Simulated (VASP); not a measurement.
Input of a VASP 6.6.1 run:

The input INCAR:

```
SYSTEM = RuF2
  PREC = Accurate
  ENCUT = 520
  EDIFF = 1E-7
  ISMEAR = 0
  SIGMA = 0.05
  LREAL = .False.
  LASPH = .True.
  NELM = 60
  ALGO = Normal
  ISIF = 2
  LWAVE = .False.
  LCHARG = .False.
  ISPIN = 2
  MAGMOM = 0 0 0
  LORBIT = 11
  LMAXMIX = 4
  LDAU = .True.
  LDAUTYPE = 2
  LDAUL = 2 -1
  LDAUU = 6 0
  LDAUJ = 0 0
  LDAUPRINT = 1
  NBANDS = 25
```

KPOINTS

```
Automatic mesh
0
Gamma
  7 7 7
  0 0 0
```

Contents of POSCAR:

```
RuF2
1.0
    0.0000000000      2.4087449400      2.4087449400
    2.4087449400      0.0000000000      2.4087449400
    2.4087449400      2.4087449400      0.0000000000
Ru F
1 2
Direct
    0.0000000000      0.0000000000      0.0000000000
    0.2500000000      0.2500000000      0.2500000000
    0.7500000000      0.7500000000      0.7500000000
```

Potentials or basis: VASP PAW LDA potentials, release 64 (Ru_pv, F).

Command:

```sh
$ cat potpaw_LDA.64/Ru_pv/POTCAR potpaw_LDA.64/F/POTCAR > POTCAR
$ mpirun -np 1 vasp_std > vasp.out
```

Problem. Estimate the net moment.

Solution. 0.00 μB per cell.

Problem. What does it give for the pressure?

Solution. 45.6 GPa.

Eigenvalues of the final occupation matrices:
```csv
site,spin,trace,eigenvalues
site 1 d,1,3.12,0.44 0.44 0.44 0.90 0.90
site 1 d,2,3.12,0.44 0.44 0.44 0.90 0.90
```

Caveat: the pressure on the cell as given is tens of GPa.

The LDA+U single point behind this (3 atoms in its input) took 33 s of wall time on one MPI rank of Intel Xeon Platinum 8259CL (Skylake/Cascade Lake). The host was shared with other jobs.
